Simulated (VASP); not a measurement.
Calculation: PBE GGA, VASP's PBE PAW potentials (set 64) (plane waves; VASP 6.6.1).

A VASP calculation is set up with these files.

File POSCAR:
```
GaAs
1.0
  0.0000000000   2.8708749054   2.8708749054
  2.8708749054   0.0000000000   2.8708749054
  2.8708749054   2.8708749054   0.0000000000
Ga As
1 1
Cartesian
  5.7417498108   2.8708749054   2.8708749054
  1.4354374527   1.4354374527   1.4354374527
```

**KPOINTS**
```
Automatic mesh
0
Gamma
7 7 7
0 0 0
```

### INCAR
```
SYSTEM = GaAs
PREC = Accurate
ENCUT = 400
EDIFF = 1E-6
NELM = 100
ALGO = Normal
LREAL = .FALSE.
LASPH = .TRUE.
ISMEAR = 0
SIGMA = 0.05
GGA = PE
LMAXMIX = 4
LWAVE = .FALSE.
LCHARG = .FALSE.
IBRION = 2
ISIF = 3
NSW = 60
EDIFFG = -0.01
```

POTCAR, in this order: Ga_d As (PBE.64 set). Program: vasp_std.

What VASP printed:

### OUTCAR
```
 ion  position               nearest neighbor table
   1  0.000  0.000  0.000-   2 2.49   2 2.49   2 2.49   2 2.49
   2  0.250  0.250  0.250-   1 2.49   1 2.49   1 2.49   1 2.49
  LATTYP: Found a face centered cubic cell.
 ALAT       =     5.7417498108
 Subroutine PRICEL returns:
 Original cell was already a primitive cell.
 Subroutine GETGRP returns: Found 24 space group operations
The static configuration has the point symmetry T_d .
The dynamic configuration has the point symmetry T_d .
 Subroutine INISYM returns: Found 24 space group operations
 Subroutine IBZKPT returns following result:
 Found     20 irreducible k-points:

 Following reciprocal coordinates:
            Coordinates               Weight
  0.000000  0.000000  0.000000      1.000000
  0.142857  0.000000  0.000000      8.000000
  0.285714  0.000000  0.000000      8.000000
  0.428571  0.000000  0.000000      8.000000
  0.142857  0.142857  0.000000      6.000000
  0.285714  0.142857  0.000000     24.000000
  0.428571  0.142857  0.000000     24.000000
 -0.428571  0.142857  0.000000     24.000000
 -0.285714  0.142857  0.000000     24.000000
 -0.142857  0.142857  0.000000     12.000000
  0.285714  0.285714  0.000000      6.000000
  0.428571  0.285714  0.000000     24.000000
 -0.428571  0.285714  0.000000     24.000000
 -0.285714  0.285714  0.000000     12.000000
  0.428571  0.428571  0.000000      6.000000
 -0.428571  0.428571  0.000000     12.000000
  0.428571  0.285714  0.142857     24.000000
 -0.428571  0.285714  0.142857     48.000000
 -0.428571  0.428571  0.142857     24.000000
 -0.285714  0.428571  0.142857     24.000000
   k-points           NKPTS =     20   k-points in BZ     NKDIM =     20   number of bands    NBANDS=     13
   number of dos      NEDOS =    301   number of ions     NIONS =      2
   total plane-waves  NPLWV =  21952
   dimension x,y,z NGX =    28 NGY =   28 NGZ =   28
...
```

**OSZICAR**
```
       N       E                     dE             d eps       ncg     rms          rms(c)
DAV:   1     0.712632279905E+02    0.71263E+02   -0.80974E+03   528   0.165E+03
DAV:   2    -0.273705667383E+01   -0.74000E+02   -0.71449E+02   565   0.292E+02
DAV:   3    -0.832346802333E+01   -0.55864E+01   -0.55612E+01   640   0.704E+01
DAV:   4    -0.841466672343E+01   -0.91199E-01   -0.91177E-01   581   0.101E+01
DAV:   5    -0.841640255635E+01   -0.17358E-02   -0.17357E-02   650   0.122E+00    0.278E+00
DAV:   6    -0.827921976567E+01    0.13718E+00   -0.25808E-01   801   0.921E+00    0.167E+00
DAV:   7    -0.826257546498E+01    0.16644E-01   -0.67921E-02   667   0.202E+00    0.559E-01
DAV:   8    -0.826343369486E+01   -0.85823E-03   -0.10201E-02   590   0.139E+00    0.919E-02
DAV:   9    -0.826384108068E+01   -0.40739E-03   -0.10783E-03   636   0.467E-01    0.558E-02
DAV:  10    -0.826390807274E+01   -0.66992E-04   -0.78830E-05   665   0.950E-02    0.302E-02
DAV:  11    -0.826396411200E+01   -0.56039E-04   -0.88772E-05   540   0.795E-02    0.414E-03
DAV:  12    -0.826396444669E+01   -0.33469E-06   -0.14189E-06   504   0.188E-02
   1 F= -.82639644E+01 E0= -.82639579E+01  d E =-.826396E+01
```

### OUTCAR
```
------------------------ aborting loop because EDIFF is reached ----------------------------------------
  FORCE on cell =-STRESS in cart. coord.  units (eV):
  Direction    XX          YY          ZZ          XY          YZ          ZX
  --------------------------------------------------------------------------------------
  Total        0.0122548      0.0122548      0.0122548     -0.0000000      0.0000000     -0.0000000
  in kB        0.4148991      0.4148991      0.4148991     -0.0000000      0.0000000     -0.0000000
  external PRESSURE =       0.4148991 kB  Pullay stress =       0.0000000 kB
  volume of cell :       47.32
      direct lattice vectors                 reciprocal lattice vectors
     0.000000000  2.870874905  2.870874905    -0.174162935  0.174162935  0.174162935
     2.870874905  0.000000000  2.870874905     0.174162935 -0.174162935  0.174162935
     2.870874905  2.870874905  0.000000000     0.174162935  0.174162935 -0.174162935
  FREE ENERGIE OF THE ION-ELECTRON SYSTEM (eV)
  ---------------------------------------------------
  free  energy   TOTEN  =        -8.2639644467 eV

  energy  without entropy=       -8.2639513192  energy(sigma->0) =       -8.26395788

 reached required accuracy - stopping structural energy minimisation
```
(Selected blocks of OUTCAR.)

OUTCAR:
```
 val. band max:        3.5107124198   @ k =   0.0000   0.0000   0.0000

 cond. band min:       3.6856468156   @ k =   0.0000   0.0000   0.0000


 Fermi energy:         3.6051172106

 k-point     1 :       0.0000    0.0000    0.0000
  band No.  band energies     occupation
      1     -11.2241      2.00000
      2     -11.2241      2.00000
      3     -11.2241      2.00000
      4     -11.1559      2.00000
      5     -11.1559      2.00000
      6      -8.8921      2.00000
      7       3.5107      1.99242
      8       3.5107      1.99242
      9       3.5107      1.99242
     10       3.6856      0.02274
     11       7.2239      0.00000
     12       7.2239      0.00000
     13       7.2239      0.00000

 k-point     2 :       0.1429    0.0000    0.0000
  band No.  band energies     occupation
      1     -11.2378      2.00000
      2     -11.2204      2.00000
      3     -11.2204      2.00000
      4     -11.1560      2.00000
      5     -11.1560      2.00000
      6      -8.6708      2.00000
      7       1.2117      2.00000
      8       3.2350      2.00000
      9       3.2350      2.00000
     10       4.9322      0.00000
     11       7.6324      0.00000
     12       7.6324      0.00000
     13       7.7821      0.00000

 k-point     3 :       0.2857    0.0000    0.0000
  band No.  band energies     occupation
      1     -11.2658      2.00000
      2     -11.2127      2.00000
      3     -11.2127      2.00000
      4     -11.1550      2.00000
      5     -11.1550      2.00000
      6      -8.0715      2.00000
      7      -1.0730      2.00000
      8       2.7668      2.00000
      9       2.7668      2.00000
     10       4.7128      0.00000
     11       8.1265      0.00000
     12       8.1265      0.00000
     13       9.8082      0.00000

 k-point     4 :       0.4286    0.0000    0.0000
  band No.  band energies     occupation
      1     -11.2864      2.00000
      2     -11.2081      2.00000
      3     -11.2081      2.00000
...
```

The compound is GaAs in the zinc blende structure. It was relaxed first. The start is the result of an earlier pass.
